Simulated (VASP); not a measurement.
Computed with LDA (Ceperley-Alder, Perdew-Zunger), VASP's LDA PAW potentials (set 64) (plane waves; VASP).

The input files of a VASP run:

### KPOINTS
```
Automatic mesh
0
gamma
  6 6 4
0 0 0
```

INCAR:
```
# general
SYSTEM   =  Te
PREC     =  Accurate
ENCUT    =  520
LREAL    =  .False.
LASPH    =  .True.

# electronic loop
EDIFF    =  1E-6
NELM     =  100
ALGO     =  Normal
LMAXMIX  =  4

# smearing
ISMEAR   =  0
SIGMA    =  0.05

# ions
IBRION   =  2
NSW      =  60
ISIF     =  3
EDIFFG   =  -0.01

# output
LWAVE    =  .False.
LCHARG   =  .False.
```

File POSCAR:
```
Te
1
    2.2300000000    -3.8624730000     0.0000000000
    2.2300000000     3.8624730000     0.0000000000
    0.0000000000     0.0000000000     5.9300000000
Te
3
Direct
  0.0000000000   0.2630000000   0.6666670000
  0.7370000000   0.7370000000   0.0000000000
  0.2630000000   0.0000000000   0.3333330000
```

POTCAR, in this order: Te (LDA.64 set). Program: vasp_std.

Output of the run:

**OSZICAR**
```
...
DAV:   7    -0.113284551847E+02    0.14690E-01   -0.51462E-02   644   0.142E+00    0.383E-01
DAV:   8    -0.113272446630E+02    0.12105E-02   -0.97071E-03   639   0.644E-01    0.156E-01
DAV:   9    -0.113272681484E+02   -0.23485E-04   -0.29073E-04   779   0.137E-01    0.822E-02
DAV:  10    -0.113272654611E+02    0.26873E-05   -0.27766E-05   757   0.379E-02    0.921E-03
DAV:  11    -0.113272641360E+02    0.13251E-05   -0.56521E-06   669   0.155E-02    0.481E-03
DAV:  12    -0.113272639796E+02    0.15639E-06   -0.68986E-07   348   0.577E-03
   1 F= -.11327264E+02 E0= -.11327078E+02  d E =-.113273E+02
       N       E                     dE             d eps       ncg     rms          rms(c)
DAV:   1    -0.114197689473E+02   -0.92505E-01   -0.18707E+00   624   0.706E+00    0.140E+00
DAV:   2    -0.113710223327E+02    0.48747E-01   -0.79326E-02   624   0.176E+00    0.678E-01
DAV:   3    -0.113507369896E+02    0.20285E-01   -0.35802E-02   629   0.943E-01    0.458E-01
DAV:   4    -0.113493800908E+02    0.13569E-02   -0.27787E-03   704   0.277E-01    0.653E-01
DAV:   5    -0.113491770089E+02    0.20308E-03   -0.28714E-04   921   0.101E-01    0.625E-02
DAV:   6    -0.113491762595E+02    0.74943E-06   -0.11941E-05   664   0.214E-02    0.603E-02
DAV:   7    -0.113491760196E+02    0.23989E-06   -0.67907E-07   317   0.623E-03
   2 F= -.11349176E+02 E0= -.11348969E+02  d E =-.219120E-01
       N       E                     dE             d eps       ncg     rms          rms(c)
DAV:   1    -0.113494159506E+02   -0.23969E-03   -0.50601E-03   624   0.365E-01    0.786E-02
DAV:   2    -0.113492854276E+02    0.13052E-03   -0.21382E-04   624   0.923E-02    0.344E-02
DAV:   3    -0.113492325446E+02    0.52883E-04   -0.80101E-05   629   0.450E-02    0.238E-02
DAV:   4    -0.113492263392E+02    0.62054E-05   -0.12727E-05   694   0.177E-02    0.361E-02
DAV:   5    -0.113492258509E+02    0.48824E-06   -0.63278E-07   312   0.575E-03
   3 F= -.11349226E+02 E0= -.11349018E+02  d E =-.219619E-01
       N       E                     dE             d eps       ncg     rms          rms(c)
DAV:   1    -0.113735717207E+02   -0.24345E-01   -0.88582E-01   624   0.536E+00    0.656E-01
DAV:   2    -0.113718503495E+02    0.17214E-02   -0.37868E-02   714   0.128E+00    0.225E-01
DAV:   3    -0.113697326377E+02    0.21177E-02   -0.30878E-03   674   0.318E-01    0.151E-01
DAV:   4    -0.113693897395E+02    0.34290E-03   -0.51825E-04   704   0.120E-01    0.181E-01
DAV:   5    -0.113693484448E+02    0.41295E-04   -0.53037E-05   872   0.466E-02    0.584E-02
DAV:   6    -0.113693249331E+02    0.23512E-04   -0.69075E-05   634   0.436E-02    0.762E-03
DAV:   7    -0.113693251379E+02   -0.20474E-06   -0.29574E-06   659   0.109E-02
   4 F= -.11369325E+02 E0= -.11368980E+02  d E =-.200993E-01
       N       E                     dE             d eps       ncg     rms          rms(c)
DAV:   1    -0.114349114325E+02   -0.65586E-01   -0.79370E+00   624   0.162E+01    0.181E+00
DAV:   2    -0.114189028044E+02    0.16009E-01   -0.33838E-01   709   0.382E+00    0.655E-01
DAV:   3    -0.113997388819E+02    0.19164E-01   -0.30531E-02   664   0.989E-01    0.479E-01
DAV:   4    -0.113976154036E+02    0.21235E-02   -0.34170E-03   699   0.324E-01    0.564E-01
DAV:   5    -0.113973458162E+02    0.26959E-03   -0.29517E-04   893   0.117E-01    0.129E-01
DAV:   6    -0.113970721858E+02    0.27363E-03   -0.76313E-04   624   0.143E-01    0.308E-02
DAV:   7    -0.113970744226E+02   -0.22367E-05   -0.30202E-05   699   0.358E-02    0.165E-02
DAV:   8    -0.113970742787E+02    0.14390E-06   -0.70340E-07   342   0.702E-03
   5 F= -.11397074E+02 E0= -.11396544E+02  d E =-.478484E-01
       N       E                     dE             d eps       ncg     rms          rms(c)
DAV:   1    -0.113974770527E+02   -0.40263E-03   -0.56525E-02   624   0.136E+00    0.149E-01
DAV:   2    -0.113973871580E+02    0.89895E-04   -0.24903E-03   714   0.327E-01    0.641E-02
DAV:   3    -0.113972464552E+02    0.14070E-03   -0.20487E-04   669   0.812E-02    0.387E-02
DAV:   4    -0.113972263067E+02    0.20148E-04   -0.29888E-05   704   0.288E-02    0.520E-02
DAV:   5    -0.113972254287E+02    0.87803E-06   -0.12098E-06   327   0.882E-03
   6 F= -.11397225E+02 E0= -.11396702E+02  d E =-.479996E-01
       N       E                     dE             d eps       ncg     rms          rms(c)
DAV:   1    -0.114185061139E+02   -0.21280E-01   -0.54923E-01   634   0.378E+00    0.112E+00
DAV:   2    -0.114041505304E+02    0.14356E-01   -0.22878E-02   644   0.958E-01    0.474E-01
DAV:   3    -0.113991797391E+02    0.49708E-02   -0.47265E-03   654   0.362E-01    0.170E-01
DAV:   4    -0.113973503260E+02    0.18294E-02   -0.33754E-03   639   0.280E-01    0.342E-01
DAV:   5    -0.113972904401E+02    0.59886E-04   -0.18362E-04   846   0.817E-02    0.108E-01
DAV:   6    -0.113972904184E+02    0.21726E-07   -0.25878E-06   605   0.113E-02
   7 F= -.11397290E+02 E0= -.11396796E+02  d E =-.649897E-04
       N       E                     dE             d eps       ncg     rms          rms(c)
DAV:   1    -0.114052494358E+02   -0.79590E-02   -0.13418E-01   634   0.188E+00    0.528E-01
DAV:   2    -0.114017216822E+02    0.35278E-02   -0.54637E-03   639   0.468E-01    0.225E-01
DAV:   3    -0.114004637299E+02    0.12580E-02   -0.12746E-03   659   0.186E-01    0.844E-02
DAV:   4    -0.114000685105E+02    0.39522E-03   -0.70083E-04   634   0.128E-01    0.165E-01
DAV:   5    -0.114000517747E+02    0.16736E-04   -0.46201E-05   877   0.399E-02    0.422E-02
DAV:   6    -0.114000518265E+02   -0.51883E-07   -0.51242E-07   328   0.544E-03
   8 F= -.11400052E+02 E0= -.11399542E+02  d E =-.282640E-02
       N       E                     dE             d eps       ncg     rms          rms(c)
DAV:   1    -0.114000544805E+02   -0.27058E-05   -0.55718E-05   634   0.385E-02    0.149E-02
DAV:   2    -0.114000530309E+02    0.14495E-05   -0.21069E-06   404   0.947E-03    0.449E-03
DAV:   3    -0.114000524434E+02    0.58755E-06   -0.85556E-07   312   0.535E-03
   9 F= -.11400052E+02 E0= -.11399543E+02  d E =-.282701E-02
       N       E                     dE             d eps       ncg     rms          rms(c)
DAV:   1    -0.114000529332E+02    0.97760E-07   -0.48701E-05   634   0.359E-02    0.127E-02
DAV:   2    -0.114000513890E+02    0.15442E-05   -0.20008E-06   390   0.915E-03    0.370E-03
DAV:   3    -0.114000507666E+02    0.62237E-06   -0.86324E-07   312   0.537E-03
  10 F= -.11400051E+02 E0= -.11399541E+02  d E =-.282534E-02
       N       E                     dE             d eps       ncg     rms          rms(c)
DAV:   1    -0.114001945129E+02   -0.14312E-03   -0.41455E-03   624   0.338E-01    0.470E-02
DAV:   2    -0.114001643488E+02    0.30164E-04   -0.10810E-04   659   0.678E-02    0.204E-02
DAV:   3    -0.114001499202E+02    0.14429E-04   -0.21776E-05   704   0.256E-02    0.127E-02
DAV:   4    -0.114001488796E+02    0.10406E-05   -0.16062E-06   352   0.773E-03    0.115E-02
DAV:   5    -0.114001486400E+02    0.23953E-06   -0.69416E-07   312   0.551E-03
  11 F= -.11400149E+02 E0= -.11399650E+02  d E =-.978735E-04
       N       E                     dE             d eps       ncg     rms          rms(c)
DAV:   1    -0.114005270964E+02   -0.37822E-03   -0.24029E-02   624   0.814E-01    0.115E-01
DAV:   2    -0.114003528536E+02    0.17424E-03   -0.62567E-04   664   0.163E-01    0.518E-02
DAV:   3    -0.114002695948E+02    0.83259E-04   -0.12882E-04   714   0.624E-02    0.282E-02
DAV:   4    -0.114002641330E+02    0.54618E-05   -0.10321E-05   694   0.186E-02    0.303E-02
DAV:   5    -0.114002629559E+02    0.11771E-05   -0.13540E-06   322   0.841E-03    0.163E-02
DAV:   6    -0.114002627308E+02    0.22509E-06   -0.78670E-07   312   0.590E-03
  12 F= -.11400263E+02 E0= -.11399797E+02  d E =-.211964E-03
```

**OUTCAR**
```
------------------------ aborting loop because EDIFF is reached ----------------------------------------
  FORCE on cell =-STRESS in cart. coord.  units (eV):
  Direction    XX          YY          ZZ          XY          YZ          ZX
  --------------------------------------------------------------------------------------
  Total        0.0097952      0.0097952      0.0198000      0.0000000      0.0000000     -0.0000000
  in kB        0.1665054      0.1665053      0.3365747      0.0000000      0.0000000     -0.0000000
  external PRESSURE =       0.2231951 kB  Pullay stress =       0.0000000 kB
  volume of cell :       94.25
      direct lattice vectors                 reciprocal lattice vectors
     2.138262618 -3.703579230 -0.000000000     0.233834701 -0.135004537  0.000000000
     2.138262618  3.703579230  0.000000000     0.233834701  0.135004537 -0.000000000
    -0.000000000  0.000000000  5.950892471    -0.000000000 -0.000000000  0.168042021
 POSITION                                       TOTAL-FORCE (eV/Angst)
 -----------------------------------------------------------------------------------
      0.60894      1.05471      3.96726         0.002256      0.003907      0.000000
      3.05865      0.00000      0.00000        -0.004511     -0.000000      0.000000
      0.60894     -1.05471      1.98363         0.002256     -0.003907     -0.000000
 -----------------------------------------------------------------------------------
    total drift:                               -0.000197     -0.000407      0.000016
  FREE ENERGIE OF THE ION-ELECTRON SYSTEM (eV)
  ---------------------------------------------------
  free  energy   TOTEN  =       -11.4002627308 eV

  energy  without entropy=      -11.3993308091  energy(sigma->0) =      -11.39979677

 reached required accuracy - stopping structural energy minimisation
```
(Selected blocks of OUTCAR.)

**CONTCAR**
```
Te
   1.00000000000000
     2.1382626179605508   -3.7035792303754729   -0.0000000000000000
     2.1382626179605508    3.7035792303754729    0.0000000000000000
    -0.0000000000000000    0.0000000000000000    5.9508924709459983
  Te
     3
Direct
     0.0000000000156710    0.2847819141965025    0.6666669999999968
     0.7152180857878265    0.7152180857878265    0.0000000000000000
     0.2847819141965025    0.0000000000156710    0.3333330000000032
```

OUTCAR:
```
 val. band max:        6.8232998344   @ k =   0.3333   0.3333   0.5000

 cond. band min:       7.0604639000   @ k =   0.0000   0.0000   0.5000


 Fermi energy:         6.8270693341

 k-point     1 :       0.0000    0.0000    0.0000
  band No.  band energies     occupation
      1      -7.2478      2.00000
      2      -3.8053      2.00000
      3      -3.8053      2.00000
      4       3.8675      2.00000
      5       4.2208      2.00000
      6       4.2208      2.00000
      7       5.0321      2.00000
      8       5.0321      2.00000
      9       5.6762      2.00000
     10       7.8161      0.00000
     11       7.8161      0.00000
     12       8.5316      0.00000
     13      11.5833      0.00000

 k-point     2 :       0.1667    0.0000    0.0000
  band No.  band energies     occupation
      1      -7.0197      2.00000
      2      -3.8351      2.00000
      3      -3.7234      2.00000
      4       2.4568      2.00000
      5       3.2223      2.00000
      6       3.6153      2.00000
      7       5.7176      2.00000
      8       5.8505      2.00000
      9       6.1706      2.00000
     10       7.5054      0.00000
     11       7.5858      0.00000
     12       8.1652      0.00000
     13      10.7894      0.00000

 k-point     3 :       0.3333   -0.0000    0.0000
  band No.  band energies     occupation
      1      -6.3924      2.00000
      2      -4.1814      2.00000
      3      -3.5286      2.00000
      4       1.5516      2.00000
      5       2.2552      2.00000
      6       2.9703      2.00000
      7       4.1236      2.00000
      8       6.0536      2.00000
      9       6.0768      2.00000
     10       7.3660      0.00000
     11       7.5842      0.00000
     12       9.5749      0.00000
     13       9.6716      0.00000

 k-point     4 :       0.5000    0.0000    0.0000
  band No.  band energies     occupation
      1      -5.8145      2.00000
      2      -4.6975      2.00000
      3      -3.4146      2.00000
...
```

Energy and stress use the plane-wave basis of the starting cell. Unless said otherwise, spin-orbit coupling is left out, though it shifts the bands of the heavy elements here.

The compound is Te in the trig structure. This run relaxes it. The lines for the valence band maximum and conduction band minimum don't give a gap here: states at the Fermi level are partly filled, so LDA makes the relaxed cell a metal on this mesh, though real trigonal tellurium is a semiconductor. Symmetry was kept, so distortions that lower it aren't found.
